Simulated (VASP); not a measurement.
Calculation: PBEsol GGA, VASP's PBE PAW potentials (set 64) (plane waves; VASP).

A VASP calculation is set up with these files.

KPOINTS:
```
Automatic
0
gamma
16 16 16
0 0 0
```

**POSCAR**
```
V
1
   -1.4758648784     1.4758648784     1.4758648784
    1.4758648784    -1.4758648784     1.4758648784
    1.4758648784     1.4758648784    -1.4758648784
V
1
Direct
  0.0000000000   0.0000000000   0.0000000000
```

**INCAR**
```
POTIM=0.015   # step
LREAL=.False.   # projection in real space or not
ENCUT=530
LCHARG=.False.
PREC=Accurate
LWAVE=.False.
GGA=PS   # PBEsol
ISMEAR=1   # Methfessel-Paxton
LMAXMIX=4   # l cut-off of mixed one-centre charges
IBRION=6   # finite differences
ISIF=3   # ions, shape and volume
ALGO=Normal
SIGMA=0.1   # width (eV)
NSW=1   # most ionic steps
LASPH=.True.   # aspherical one-centre terms
EDIFF=1E-7
SYSTEM=V
NELM=100   # most electronic steps
NFREE=2
```

POTCAR, in this order: V_sv (PBE.64 set). Program: vasp_std.

The run wrote:

File OSZICAR:
```
...
DAV:   5    -0.962600912205E+01    0.35959E-04   -0.46256E-04  7172   0.441E-01    0.239E-02
DAV:   6    -0.962600693390E+01    0.21882E-05   -0.10461E-05  7054   0.539E-02    0.155E-02
DAV:   7    -0.962600605674E+01    0.87716E-06   -0.54303E-07  6930   0.125E-02    0.702E-04
DAV:   8    -0.962600601690E+01    0.39841E-07   -0.22332E-08  3516   0.309E-03
   7 F= -.96260060E+01 E0= -.96259841E+01  d E =-.657097E-04
       N       E                     dE             d eps       ncg     rms          rms(c)
DAV:   1    -0.971523497143E+01   -0.89229E-01   -0.23883E+00 21974   0.295E+01    0.288E+00
DAV:   2    -0.963711752602E+01    0.78117E-01   -0.27298E-01 22044   0.833E+00    0.745E-01
DAV:   3    -0.963159684865E+01    0.55207E-02   -0.59269E-03 22316   0.110E+00    0.349E-01
DAV:   4    -0.963041728977E+01    0.11796E-02   -0.21245E-03 22372   0.584E-01    0.683E-02
DAV:   5    -0.963038630600E+01    0.30984E-04   -0.13861E-04 22138   0.228E-01    0.161E-02
DAV:   6    -0.963038626671E+01    0.39281E-07   -0.11850E-05 22134   0.563E-02    0.103E-02
DAV:   7    -0.963038616181E+01    0.10490E-06   -0.15955E-06 22136   0.197E-02    0.121E-03
DAV:   8    -0.963038620505E+01   -0.43236E-07   -0.36709E-08 11072   0.345E-03
   8 F= -.96303862E+01 E0= -.96302693E+01  d E =-.350615E-03
       N       E                     dE             d eps       ncg     rms          rms(c)
DAV:   1    -0.970437641042E+01   -0.73990E-01   -0.14635E+00 22106   0.200E+01    0.196E+00
DAV:   2    -0.964157618975E+01    0.62800E-01   -0.71855E-02 22194   0.439E+00    0.778E-01
DAV:   3    -0.963057367446E+01    0.11003E-01   -0.25665E-02 22498   0.204E+00    0.946E-02
DAV:   4    -0.963043318188E+01    0.14049E-03   -0.84619E-04 22096   0.544E-01    0.472E-02
DAV:   5    -0.963038559187E+01    0.47590E-04   -0.44327E-05 22486   0.137E-01    0.154E-02
DAV:   6    -0.963038696435E+01   -0.13725E-05   -0.26322E-06 25594   0.291E-02    0.483E-03
DAV:   7    -0.963038612748E+01    0.83687E-06   -0.51266E-07 21868   0.149E-02    0.433E-04
DAV:   8    -0.963038611020E+01    0.17276E-07   -0.68826E-09 11018   0.135E-03
   9 F= -.96303861E+01 E0= -.96302692E+01  d E =-.350701E-03
       N       E                     dE             d eps       ncg     rms          rms(c)
DAV:   1    -0.965655571928E+01   -0.26170E-01   -0.12573E+00 22132   0.190E+01    0.114E+00
DAV:   2    -0.963492555205E+01    0.21630E-01   -0.33271E-02 22174   0.292E+00    0.555E-01
DAV:   3    -0.962915884489E+01    0.57667E-02   -0.14187E-02 22614   0.159E+00    0.133E-01
DAV:   4    -0.963005503129E+01   -0.89619E-03   -0.19871E-03 22316   0.663E-01    0.437E-02
DAV:   5    -0.963031190717E+01   -0.25688E-03   -0.81238E-05 22404   0.128E-01    0.203E-02
DAV:   6    -0.963037432125E+01   -0.62414E-04   -0.26822E-06 22782   0.263E-02    0.459E-03
DAV:   7    -0.963038322220E+01   -0.89009E-05   -0.20458E-07 14058   0.663E-03    0.710E-04
DAV:   8    -0.963038544172E+01   -0.22195E-05   -0.11467E-08 11016   0.194E-03    0.189E-04
DAV:   9    -0.963038582404E+01   -0.38231E-06   -0.17661E-09 11026   0.722E-04    0.540E-05
DAV:  10    -0.963038603461E+01   -0.21057E-06   -0.41640E-10 11010   0.355E-04    0.294E-05
DAV:  11    -0.963038602940E+01    0.52087E-08   -0.69331E-11 11016   0.151E-04
  10 F= -.96303860E+01 E0= -.96302691E+01  d E =-.350685E-03
       N       E                     dE             d eps       ncg     rms          rms(c)
DAV:   1    -0.970446237786E+01   -0.74076E-01   -0.14849E+00 22038   0.206E+01    0.196E+00
DAV:   2    -0.964158373177E+01    0.62879E-01   -0.71296E-02 22154   0.437E+00    0.779E-01
DAV:   3    -0.963057991118E+01    0.11004E-01   -0.25621E-02 22546   0.204E+00    0.941E-02
DAV:   4    -0.963044039843E+01    0.13951E-03   -0.84176E-04 22104   0.540E-01    0.481E-02
DAV:   5    -0.963038610970E+01    0.54289E-04   -0.46240E-05 22438   0.141E-01    0.160E-02
DAV:   6    -0.963038664906E+01   -0.53936E-06   -0.30871E-06 25388   0.315E-02    0.514E-03
DAV:   7    -0.963038596450E+01    0.68457E-06   -0.49241E-07 21848   0.148E-02    0.455E-04
DAV:   8    -0.963038595554E+01    0.89522E-08   -0.12540E-08 11022   0.177E-03
  11 F= -.96303860E+01 E0= -.96302691E+01  d E =-.350705E-03
       N       E                     dE             d eps       ncg     rms          rms(c)
DAV:   1    -0.967795094795E+01   -0.47565E-01   -0.11588E+00 22126   0.182E+01    0.119E+00
DAV:   2    -0.964728745219E+01    0.30663E-01   -0.34843E-02 22168   0.298E+00    0.553E-01
DAV:   3    -0.963391461028E+01    0.13373E-01   -0.14355E-02 22454   0.154E+00    0.149E-01
DAV:   4    -0.963103812840E+01    0.28765E-02   -0.18504E-03 22298   0.654E-01    0.469E-02
DAV:   5    -0.963044356751E+01    0.59456E-03   -0.14982E-04 23022   0.156E-01    0.193E-02
DAV:   6    -0.963039097189E+01    0.52596E-04   -0.40183E-06 22260   0.342E-02    0.198E-03
DAV:   7    -0.963038988322E+01    0.10887E-05   -0.70782E-08 11452   0.460E-03    0.776E-04
DAV:   8    -0.963038699810E+01    0.28851E-05   -0.80315E-09 11030   0.181E-03    0.212E-04
DAV:   9    -0.963038611281E+01    0.88529E-06   -0.16871E-09 11022   0.671E-04    0.530E-05
DAV:  10    -0.963038604012E+01    0.72694E-07   -0.39226E-10 11018   0.384E-04
  12 F= -.96303860E+01 E0= -.96302691E+01  d E =-.350678E-03
       N       E                     dE             d eps       ncg     rms          rms(c)
DAV:   1    -0.970416948625E+01   -0.73783E-01   -0.15064E+00 22114   0.208E+01    0.196E+00
DAV:   2    -0.964161075151E+01    0.62559E-01   -0.73659E-02 22244   0.439E+00    0.779E-01
DAV:   3    -0.963058239618E+01    0.11028E-01   -0.25659E-02 22508   0.204E+00    0.946E-02
DAV:   4    -0.963044169262E+01    0.14070E-03   -0.83446E-04 22122   0.539E-01    0.478E-02
DAV:   5    -0.963038619623E+01    0.55496E-04   -0.46127E-05 22416   0.141E-01    0.158E-02
DAV:   6    -0.963038666109E+01   -0.46486E-06   -0.32412E-06 25504   0.326E-02    0.508E-03
DAV:   7    -0.963038596105E+01    0.70004E-06   -0.52926E-07 21906   0.153E-02    0.401E-04
DAV:   8    -0.963038595488E+01    0.61777E-08   -0.10112E-08 11016   0.159E-03
  13 F= -.96303860E+01 E0= -.96302691E+01  d E =-.350704E-03
       N       E                     dE             d eps       ncg     rms          rms(c)
DAV:   1    -0.963465484898E+01   -0.42689E-02   -0.23605E+00  3308   0.404E+01    0.642E-01
DAV:   2    -0.963686859178E+01   -0.22137E-02   -0.13207E-01  2902   0.511E+00    0.394E-01
DAV:   3    -0.963044280790E+01    0.64258E-02   -0.19105E-02  3022   0.195E+00    0.374E-02
DAV:   4    -0.963041452442E+01    0.28283E-04   -0.68601E-04  2930   0.431E-01    0.190E-02
DAV:   5    -0.963030064824E+01    0.11388E-03   -0.46455E-06  3018   0.339E-02    0.902E-04
DAV:   6    -0.963029384569E+01    0.68026E-05   -0.10369E-07  1610   0.550E-03    0.634E-04
DAV:   7    -0.963029101276E+01    0.28329E-05   -0.10901E-08  1466   0.191E-03    0.706E-05
DAV:   8    -0.963029090913E+01    0.10363E-06   -0.24583E-09  1452   0.914E-04    0.126E-05
DAV:   9    -0.963029090051E+01    0.86220E-08   -0.56349E-10  1450   0.423E-04
  14 F= -.96302909E+01 E0= -.96300733E+01  d E =-.652797E-03
       N       E                     dE             d eps       ncg     rms          rms(c)
DAV:   1    -0.960181359624E+01    0.28477E-01   -0.69845E+00  3590   0.720E+01    0.209E-01
DAV:   2    -0.963112506848E+01   -0.29311E-01   -0.31110E-01  2900   0.698E+00    0.123E-01
DAV:   3    -0.963027711192E+01    0.84796E-03   -0.29003E-03  3118   0.137E+00    0.214E-02
DAV:   4    -0.963028938104E+01   -0.12269E-04   -0.32557E-04  2920   0.276E-01    0.377E-03
DAV:   5    -0.963029027082E+01   -0.88978E-06   -0.41514E-06  2940   0.297E-02    0.249E-03
DAV:   6    -0.963029090393E+01   -0.63311E-06   -0.83130E-08  1570   0.485E-03    0.491E-04
DAV:   7    -0.963029091063E+01   -0.67043E-08   -0.18112E-08  1456   0.248E-03
  15 F= -.96302909E+01 E0= -.96300733E+01  d E =-.652812E-03
```

File OUTCAR:
```
------------------------ aborting loop because EDIFF is reached ----------------------------------------
  FORCE on cell =-STRESS in cart. coord.  units (eV):
  Direction    XX          YY          ZZ          XY          YZ          ZX
  --------------------------------------------------------------------------------------
  Total        0.1235552      0.1235552      0.1235552      0.0000000      0.0000000      0.0000000
  in kB       15.3947216     15.3947216     15.3947216      0.0000000      0.0000000      0.0000000
  external PRESSURE =      15.3947216 kB  Pullay stress =       0.0000000 kB
  volume of cell :       12.86
      direct lattice vectors                 reciprocal lattice vectors
    -1.475864878  1.475864878  1.475864878     0.000000000  0.338784402  0.338784402
     1.475864878 -1.475864878  1.475864878     0.338784402  0.000000000  0.338784402
     1.475864878  1.475864878 -1.475864878     0.338784402  0.338784402  0.000000000
 POSITION                                       TOTAL-FORCE (eV/Angst)
 -----------------------------------------------------------------------------------
     -0.01500      0.00000      0.00000        -0.000000      0.000000     -0.000000
 -----------------------------------------------------------------------------------
    total drift:                               -0.000042     -0.000001     -0.000001
  FREE ENERGIE OF THE ION-ELECTRON SYSTEM (eV)
  ---------------------------------------------------
  free  energy   TOTEN  =        -9.6302909106 eV

  energy  without entropy=       -9.6296380982  energy(sigma->0) =       -9.63007331

   1 f/i=    0.000000 THz     0.000000 2PiTHz    0.000000 cm-1     0.000000 meV
             X         Y         Z           dx          dy          dz
      0.000000  0.000000  0.000000    -0.323970    0.946067    0.000000

   2 f/i=    0.000000 THz     0.000000 2PiTHz    0.000000 cm-1     0.000000 meV
             X         Y         Z           dx          dy          dz
      0.000000  0.000000  0.000000     0.000000    0.000000    1.000000

   3 f/i=    0.000000 THz     0.000000 2PiTHz    0.000000 cm-1     0.000000 meV
             X         Y         Z           dx          dy          dz
      0.000000  0.000000  0.000000    -0.946067   -0.323970    0.000000

 ELASTIC MODULI CONTR FROM IONIC RELAXATION (kBar)
 Direction    XX          YY          ZZ          XY          YZ          ZX
 --------------------------------------------------------------------------------
 XX           0.0000      0.0000      0.0000      0.0000      0.0000      0.0000
 YY           0.0000      0.0000      0.0000      0.0000      0.0000      0.0000
 ZZ           0.0000      0.0000      0.0000      0.0000      0.0000      0.0000
 XY           0.0000      0.0000      0.0000      0.0000      0.0000      0.0000
 YZ           0.0000      0.0000      0.0000      0.0000      0.0000      0.0000
 ZX           0.0000      0.0000      0.0000      0.0000      0.0000      0.0000
 --------------------------------------------------------------------------------

 TOTAL ELASTIC MODULI (kBar)
 Direction    XX          YY          ZZ          XY          YZ          ZX
 --------------------------------------------------------------------------------
 XX        2644.6423   1637.6474   1637.6474     -0.0000     -0.0000     -0.0000
 YY        1637.6474   2644.6423   1637.6474      0.0000      0.0000      0.0000
 ZZ        1637.6474   1637.6474   2644.6423     -0.0000      0.0000     -0.0000
 XY          -0.0000      0.0000     -0.0000    -42.1976      0.0000      0.0000
 YZ          -0.0000      0.0000      0.0000      0.0000    -42.1976      0.0000
 ZX          -0.0000      0.0000     -0.0000      0.0000      0.0000    -42.1976
 --------------------------------------------------------------------------------
```
(Selected blocks of OUTCAR.)

Finite-difference elastic constants of metals are sensitive to mesh and smearing; shear constants can be off by tens of GPa. The negative C44 here (-4.2 GPa) is wrong: real bcc vanadium is mechanically stable, so its C44 is positive. One mesh and one smearing can't tell how much of the miss is numerical.

The compound is V in the bcc structure. It was relaxed first, which changed the volume by -8 %, but at the settings of this run a pressure of about 15 kB remains. The run is not spin-polarised, so no magnetic state was tried.
